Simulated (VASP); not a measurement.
**Molecules on zinc-blende InP(110)**

Do small molecules bind whole or split on this face, and how strongly? Model: zinc-blende InP(110), 2 x 1, eight layers.

Program: VASP 6.6.1. Level of theory: PBE with D3(BJ); plane waves and PAW (In_d, P), in the first sound run; inputs show where later runs differ. Results are calculated unless marked as measured.

### 1. The starting structure

The cell holds 32 atoms: 16 In and 16 P. Its edges and angles: a = 8.400 Å, b = 5.939 Å, c = 28.699 Å, α = 90.0°, β = 90.0°, γ = 90.0°. It derives from InP. Vacuum lies along c.

### 2. Relax the state, PBE

State “clean”: the free atoms relax.

Level: PBE with D3(BJ); plane waves and PAW (In_d, P).

Input file INCAR:

```
SYSTEM = InP
PREC = Normal
ENCUT = 400
EDIFF = 1E-05
NELM = 120
ISMEAR = 0
SIGMA = 0.05
LREAL = Auto
ALGO = Fast
GGA = PE
IVDW = 12
NBANDS = 168
LASPH = .TRUE.
LORBIT = 11
LWAVE = .FALSE.
LCHARG = .FALSE.
NCORE = 4
IBRION = 2
NSW = 90
ISIF = 2
EDIFFG = -0.04
POTIM = 0.4
MAXMIX = 40
IDIPOL = 3
LDIPOL = .TRUE.
DIPOL = 0.5 0.5 0.5
ISYM = 0
```

Input file POSCAR:

```
InP
1.0
    8.3996196310      0.0000000000      0.0000000000
    0.0000000000      5.9394280000      0.0000000000
    0.0000000000      0.0000000000     28.6993343540
In P
16 16
Direct
    0.0000000000      0.0000000000      0.2439080960
    0.0000000000      0.0000000000      0.3902463270
    0.0000000000      0.0000000000      0.5365845580
    0.0000000000      0.0000000000      0.6829227890
    0.5000000000      0.0000000000      0.2439080960
    0.5000000000      0.0000000000      0.3902463270
    0.5000000000      0.0000000000      0.5365845580
    0.5000000000      0.0000000000      0.6829227890
    0.2500000000      0.5000000000      0.3170772110
    0.2500000000      0.5000000000      0.4634154420
    0.2500000000      0.5000000000      0.6097536730
    0.2500000000      0.5000000000      0.7560919040
    0.7500000000      0.5000000000      0.3170772110
    0.7500000000      0.5000000000      0.4634154420
    0.7500000000      0.5000000000      0.6097536730
    0.7500000000      0.5000000000      0.7560919040
    0.2500000000      0.2500000000      0.2439080960
    0.2500000000      0.2500000000      0.3902463270
    0.2500000000      0.2500000000      0.5365845580
    0.2500000000      0.2500000000      0.6829227890
    0.7500000000      0.2500000000      0.2439080960
    0.7500000000      0.2500000000      0.3902463270
    0.7500000000      0.2500000000      0.5365845580
    0.7500000000      0.2500000000      0.6829227890
    0.0000000000      0.7500000000      0.3170772110
    0.0000000000      0.7500000000      0.4634154420
    0.0000000000      0.7500000000      0.6097536730
    0.0000000000      0.7500000000      0.7560919040
    0.5000000000      0.7500000000      0.3170772110
    0.5000000000      0.7500000000      0.4634154420
    0.5000000000      0.7500000000      0.6097536730
    0.5000000000      0.7500000000      0.7560919040
```

Input file KPOINTS:

```
Automatic mesh
0
Monkhorst-Pack
2 2 1
0 0 0
```

PAW data sets: In_d and P (PBE family, release 64).

Run with:

```bash
mpirun -np 4 vasp_std
```

The program printed:

```text
[banner, memory and clock lines left out]
running    4 mpi-ranks, on    1 nodes
[...]
LDA part: xc-table for (Slater+PW92), standard interpolation
 POSCAR, INCAR and KPOINTS ok, starting setup
[...]
entering main loop
       N       E                     dE             d eps       ncg     rms          rms(c)
DAV:   1     0.259629792790E+04    0.25963E+04   -0.10873E+05   688   0.139E+03
DAV:   2     0.237731551064E+03   -0.23586E+04   -0.22894E+04   720   0.392E+02
DAV:   3    -0.112607275987E+03   -0.35034E+03   -0.34336E+03   800   0.194E+02
DAV:   4    -0.135783954447E+03   -0.23177E+02   -0.23008E+02   784   0.492E+01
[...]
RMM:  23    -0.128784528695E+03   -0.19999E-04   -0.39481E-05   522   0.980E-03    0.699E-02
RMM:  24    -0.128784546828E+03   -0.18133E-04   -0.41015E-05   500   0.105E-02    0.478E-02
RMM:  25    -0.128784551789E+03   -0.49616E-05   -0.26513E-06   384   0.466E-03
   1 F= -.13700972E+03 E0= -.13700972E+03  d E =-.137010E+03
[... from here on, the cycles between the ionic steps are left out ...]
   2 F= -.13758761E+03 E0= -.13758761E+03  d E =-.577889E+00
   3 F= -.13844787E+03 E0= -.13844787E+03  d E =-.143815E+01
   5 F= -.13898631E+03 E0= -.13898631E+03  d E =-.513782E+00
   7 F= -.13928600E+03 E0= -.13928600E+03  d E =-.813473E+00
   9 F= -.13936292E+03 E0= -.13936292E+03  d E =-.769145E-01
  11 F= -.13940940E+03 E0= -.13940940E+03  d E =-.464859E-01
  13 F= -.13943982E+03 E0= -.13943982E+03  d E =-.304177E-01
  15 F= -.13945361E+03 E0= -.13945361E+03  d E =-.127209E-01
  17 F= -.13945487E+03 E0= -.13945487E+03  d E =-.139780E-01
  19 F= -.13946393E+03 E0= -.13946393E+03  d E =-.747825E-02
  21 F= -.13947110E+03 E0= -.13947110E+03  d E =-.537977E-02
  23 F= -.13947463E+03 E0= -.13947463E+03  d E =-.333914E-02
  24 F= -.13947477E+03 E0= -.13947477E+03  d E =-.347400E-02
  25 F= -.13947782E+03 E0= -.13947782E+03  d E =-.305459E-02
 trial-energy change:   -0.003055  1 .order   -0.002562   -0.004145   -0.000979
 step:   3.4309(harm=  3.9085)  dis= 0.00842  next Energy=  -139.477895 (dE=-0.313E-02)
 reached required accuracy - stopping structural energy minimisation
```

Wall time 13 min (4 MPI ranks of Intel Xeon 6975P-C (Granite Rapids), shared host); peak memory 1.1 GiB; 33 min of CPU time.

Lines that name or quote the potential files are left out of all logs, and their timing lines are given in words.

Parts of OUTCAR (step 2):

```text
 Edisp (eV)   -8.31717

 Edisp (eV)   -8.32394

  Total     -11.29609    -5.67405    -1.71126     0.01023     0.03435    -0.00669
  in kB     -12.64045    -6.34933    -1.91492     0.01144     0.03844    -0.00749
  external pressure =       -6.97 kB  Pullay stress =        0.00 kB

 POSITION                                       TOTAL-FORCE (eV/Angst)
 -----------------------------------------------------------------------------------
      8.39956      0.33438      7.50770         0.000522      0.004901     -0.015288
      8.39948      5.88591     11.27277         0.000873     -0.003069      0.008404
      0.00033      5.87799     15.42737         0.001162     -0.010221      0.001755
      8.39960      5.85555     19.66023        -0.000135      0.020117     -0.003784
      4.19974      0.33435      7.50764         0.000517      0.005496     -0.014536
      4.19994      5.88595     11.27288        -0.001510     -0.003261      0.007352
      4.20023      5.87794     15.42736        -0.000051     -0.009642      0.001898
      4.19979      5.85555     19.66023        -0.000089      0.020121     -0.003749
      2.09986      2.89141      9.03538        -0.000539      0.011523      0.020445
      2.09988      2.90942     13.27657        -0.000216      0.005290      0.014487
      2.09987      2.90930     17.42918        -0.000031      0.004812     -0.010020
      2.09988      3.29532     21.19484         0.000369     -0.010658     -0.029637
      6.29982      2.89148      9.03538        -0.004308      0.008631      0.017446
      6.29968      2.90972     13.27672         0.000154      0.007227      0.007974
[...]
-----------------------------------------------------------------------------------
    total drift:                                0.010192      0.022046      0.107411

  FREE ENERGIE OF THE ION-ELECTRON SYSTEM (eV)
  ---------------------------------------------------
  free  energy   TOTEN  =      -139.4778197994 eV

  energy  without entropy=     -139.4778197994  energy(sigma->0) =     -139.47781980

 reached required accuracy - stopping structural energy minimisation

[... 3 further parts left out ...]
[key lines of the parts left out:]
E-fermi :   0.5967
```

Read from the output:

| Property | Result |
| --- | --- |
| energy(sigma→0) of the program | -139.4778 eV |
| ionic steps | 25 |

### 3. Potential of the state, PBE

State “clean”: a tighter run that also writes the potential.

Level: PBE with D3(BJ); plane waves and PAW (In_d, P).

Input file INCAR:

```
SYSTEM = InP
PREC = Normal
ENCUT = 400
EDIFF = 1E-06
NELM = 120
ISMEAR = 0
SIGMA = 0.05
LREAL = Auto
ALGO = Fast
GGA = PE
IVDW = 12
NBANDS = 168
LASPH = .TRUE.
LORBIT = 11
LWAVE = .FALSE.
LCHARG = .TRUE.
NCORE = 4
IDIPOL = 3
LDIPOL = .TRUE.
DIPOL = 0.5 0.5 0.5
LVHAR = .TRUE.
LVACPOTAV = .TRUE.
NEDOS = 1500
```

Input file POSCAR:

```
InP
1.0
    8.3996196310      0.0000000000      0.0000000000
    0.0000000000      5.9394280000      0.0000000000
    0.0000000000      0.0000000000     28.6993343540
In P
16 16
Direct
    0.9999932517      0.0562988739      0.2615983967
    0.9999830827      0.9909887612      0.3927887001
    0.0000395892      0.9896553020      0.5375514671
    0.9999982092      0.9858780712      0.6850413399
    0.4999919445      0.0562939077      0.2615961621
    0.5000159944      0.9909956349      0.3927924729
    0.5000500953      0.9896480854      0.5375512950
    0.4999982028      0.9858784270      0.6850413459
    0.2499944028      0.4868158405      0.3148290325
    0.2499969527      0.4898486983      0.4626091268
    0.2499962817      0.4898275500      0.6073026807
    0.2499972781      0.5548211178      0.7385132181
    0.7500123394      0.4868277164      0.3148289568
    0.7499956853      0.4898993798      0.4626140845
    0.7499960292      0.4898235069      0.6073017375
    0.7499973999      0.5548204936      0.7385130170
    0.2500031859      0.2650223103      0.2375728321
    0.2500026434      0.2414839079      0.3897457217
    0.2499918481      0.2377987227      0.5352612990
    0.2499995136      0.2342424488      0.6801272137
    0.7500032823      0.2649750124      0.2375641519
    0.7499968343      0.2415238640      0.3897434155
    0.7499920055      0.2378054623      0.5352606148
    0.7499995118      0.2342424901      0.6801268574
    0.9999485202      0.7355127538      0.3198009906
    0.0000032874      0.7380737896      0.4647189455
    0.9999976114      0.7400109737      0.6102491015
    0.0000063448      0.7636798310      0.7622916556
    0.4999982976      0.7355429288      0.3198042888
    0.4999951171      0.7380733330      0.4647188254
    0.4999992070      0.7400109001      0.6102493882
    0.5000060508      0.7636799050      0.7622916644
```

KPOINTS is that of step 2.

Run with:

```bash
mpirun -np 4 vasp_std
```

The program printed:

```text
[... set-up lines as in an earlier step ...]
 entering main loop
       N       E                     dE             d eps       ncg     rms          rms(c)
DAV:   1     0.260741323353E+04    0.26074E+04   -0.10891E+05   688   0.139E+03
DAV:   2     0.238476719720E+03   -0.23689E+04   -0.22950E+04   720   0.391E+02
DAV:   3    -0.113442338879E+03   -0.35192E+03   -0.34643E+03   768   0.195E+02
DAV:   4    -0.137329177834E+03   -0.23887E+02   -0.23702E+02   792   0.497E+01
[...]
RMM:  31    -0.131153880603E+03   -0.39784E-05   -0.26271E-07   426   0.161E-03    0.747E-04
RMM:  32    -0.131153881706E+03   -0.11028E-05   -0.19614E-07   235   0.128E-03    0.489E-04
RMM:  33    -0.131153882701E+03   -0.99504E-06   -0.20323E-07   266   0.124E-03
 -----------------------------------------------------------------------------
|                                                                             |
|           W    W    AA    RRRRR   N    N  II  N    N   GGGG   !!!           |
|           W    W   A  A   R    R  NN   N  II  NN   N  G    G  !!!           |
|           W    W  A    A  R    R  N N  N  II  N N  N  G       !!!           |
|           W WW W  AAAAAA  RRRRR   N  N N  II  N  N N  G  GGG   !            |
|           WW  WW  A    A  R   R   N   NN  II  N   NN  G    G                |
|           W    W  A    A  R    R  N    N  II  N    N   GGGG   !!!           |
|                                                                             |
|     Did not find any points to average over, which means that no vacuum     |
|     field-free region was found. Please increase the size of  your cell     |
|     in the dimension of the dipole correction to obtain accurate            |
|     workfunction values.                                                    |
|                                                                             |
 -----------------------------------------------------------------------------

   1 F= -.13947782E+03 E0= -.13947782E+03  d E =-.357065E-11
```

Run time: 91 s. Hardware: 4 MPI ranks; peak memory 1 GiB.

From OUTCAR (step 3):

```text
  LATTYP: Found a simple orthorhombic cell.
 ALAT       =     5.9394280000
 B/A-ratio  =     1.4142135625
 C/A-ratio  =     4.8320030740

 Subroutine GETGRP returns: Found  1 space group operations
 (whereof  1 operations were pure point group operations)

The static configuration has the point symmetry C_1 .

 Found      2 irreducible k-points:

   dimension x,y,z NGX =    42 NGY =   30 NGZ =  140
   dimension x,y,z NGXF=    84 NGYF=   60 NGZF=  280

   ENCUT  =  400.0 eV  29.40 Ry    5.42 a.u.  13.70  9.69 46.80*2*pi/ulx,y,z

   NELECT =     288.0000    total number of electrons

 dipolmoment           0.000000      0.000000     -0.003266 electrons x Angstroem

 E-fermi :   0.6002

 k-point     1 :       0.2500    0.2500    0.0000
  band No.  band energies     occupation
    ...
    140      -0.1167      2.00000
    141       0.0007      2.00000
    142       0.0556      2.00000
    143       0.3420      2.00000
    144       0.3614      2.00000
    145       2.3677      0.00000
    146       2.4147      0.00000
    147       2.6456      0.00000
    148       2.7270      0.00000
    149       2.9098      0.00000
    ...

 k-point     2 :      -0.2500    0.2500    0.0000
  band No.  band energies     occupation
    ...
    140      -0.1167      2.00000
    141       0.0006      2.00000
    142       0.0556      2.00000
    143       0.3418      2.00000
    144       0.3614      2.00000
    145       2.3677      0.00000
    146       2.4147      0.00000
    147       2.6456      0.00000
    148       2.7270      0.00000
    149       2.9099      0.00000
    ...

 Edisp (eV)   -8.32394

  Total     -11.29846    -5.67775    -1.70938     0.01032     0.03428    -0.00669
  in kB     -12.64311    -6.35347    -1.91281     0.01154     0.03836    -0.00749
  external pressure =       -6.97 kB  Pullay stress =        0.00 kB

 POSITION                                       TOTAL-FORCE (eV/Angst)
 -----------------------------------------------------------------------------------
      8.39956      0.33438      7.50770         0.000434      0.005667     -0.014415
      8.39948      5.88591     11.27277         0.000660     -0.003154      0.008313
      0.00033      5.87799     15.42737         0.001331     -0.013591      0.003937
      8.39960      5.85555     19.66023        -0.000183      0.020343     -0.007103
      4.19974      0.33435      7.50764         0.000687      0.006168     -0.013635
      4.19994      5.88595     11.27288        -0.001376     -0.003357      0.007311
      4.20023      5.87794     15.42736         0.000195     -0.013078      0.004061
      4.19979      5.85555     19.66023        -0.000134      0.020345     -0.007070
      2.09986      2.89141      9.03538        -0.000611      0.014379      0.024163
      2.09988      2.90942     13.27657        -0.000295     -0.000002      0.015457
      2.09987      2.90930     17.42918        -0.000112      0.007633     -0.009537
      2.09988      3.29532     21.19484         0.000330     -0.007822     -0.032447
      6.29982      2.89148      9.03538        -0.003861      0.011289      0.021466
      6.29968      2.90972     13.27672         0.000049      0.002147      0.009033
      6.29968      2.90927     17.42916        -0.000085      0.007937     -0.009000
      6.29969      3.29532     21.19483         0.000313     -0.007769     -0.032414
      2.09993      1.57408      6.81818        -0.001269     -0.003277      0.013313
      2.09993      1.43428     11.18544        -0.000783     -0.022363      0.010767
      2.09984      1.41239     15.36164         0.003053      0.003327      0.010495
      2.09990      1.39127     19.51920        -0.000355     -0.005026      0.023654
      6.29974      1.57380      6.81793        -0.001115     -0.000931      0.010852
      6.29969      1.43451     11.18538        -0.000021     -0.018229      0.013748
      6.29965      1.41243     15.36162         0.002790      0.003279      0.010208
      6.29971      1.39127     19.51919        -0.000342     -0.005046      0.023695
      8.39919      4.36853      9.17808         0.004844      0.001787     -0.012745
      0.00003      4.38374     13.33712        -0.000253      0.001218      0.005858
      8.39960      4.39524     17.51374        -0.000391     -0.010629     -0.023153
      0.00005      4.53582     21.87726        -0.001074      0.009549     -0.012206
      4.19980      4.36870      9.17817        -0.000476     -0.000691     -0.013358
      4.19977      4.38373     13.33712        -0.000592      0.001037      0.006119
      4.19980      4.39524     17.51375        -0.000344     -0.010684     -0.023154
      4.19986      4.53582     21.87726        -0.001014      0.009545     -0.012217
 -----------------------------------------------------------------------------------
    total drift:                                0.010578      0.020320      0.118208

  FREE ENERGIE OF THE ION-ELECTRON SYSTEM (eV)
  ---------------------------------------------------
  free  energy   TOTEN  =      -139.4778194782 eV

  energy  without entropy=     -139.4778194782  energy(sigma->0) =     -139.47781948

 vacuum level on the upper side and lower side of the slab         5.824         5.836

 total charge
# of ion       s       p       d       tot
------------------------------------------
    1        0.895   0.640   9.879  11.413
    2        0.829   0.728   9.894  11.451
    3        0.828   0.733   9.895  11.456
    4        0.828   0.723   9.894  11.445
    5        0.895   0.640   9.879  11.413
    6        0.829   0.728   9.894  11.451
    7        0.828   0.733   9.895  11.456
    8        0.828   0.723   9.894  11.445
    9        0.828   0.723   9.894  11.445
   10        0.828   0.733   9.895  11.457
   11        0.829   0.730   9.894  11.453
   12        0.895   0.639   9.879  11.413
   13        0.828   0.723   9.894  11.445
   14        0.828   0.733   9.895  11.457
   15        0.829   0.730   9.894  11.453
   16        0.895   0.639   9.879  11.413
   17        1.081   1.383   0.000   2.464
   18        1.036   1.468   0.000   2.504
   19        1.035   1.475   0.000   2.510
   20        1.038   1.469   0.000   2.508
   21        1.081   1.383   0.000   2.464
   22        1.036   1.468   0.000   2.504
   23        1.035   1.475   0.000   2.510
   24        1.038   1.469   0.000   2.508
   25        1.038   1.469   0.000   2.507
   26        1.035   1.475   0.000   2.510
   27        1.036   1.468   0.000   2.504
   28        1.081   1.384   0.000   2.464
   29        1.038   1.469   0.000   2.507
   30        1.035   1.475   0.000   2.510
   31        1.036   1.468   0.000   2.504
   32        1.081   1.384   0.000   2.464
--------------------------------------------------
tot         30.278  34.480 158.251 223.009

[... 2 parts as in an earlier step ...]

[... 3 further parts left out ...]
```

This run gave:

```
energy(sigma→0) of the program : -139.4778 eV
```

[end of part 1 of 3]

[Lines on the potential files, build, host, timing and source positions are cut from VASP's logs without a mark.]

[Logs are printed without paths, hosts, clocks, repeated set-up lines and the standing remarks that a program may print on its own settings, such as how far it seeks lower states.]

[Hosts, paths, dates, database ids (printed as entryN), source tags and the programs' standing remarks are cut or masked in the printed files.]

[In band tables of VASP the shares of atoms and orbitals are scaled to a sum of 1 inside the atoms' spheres.]
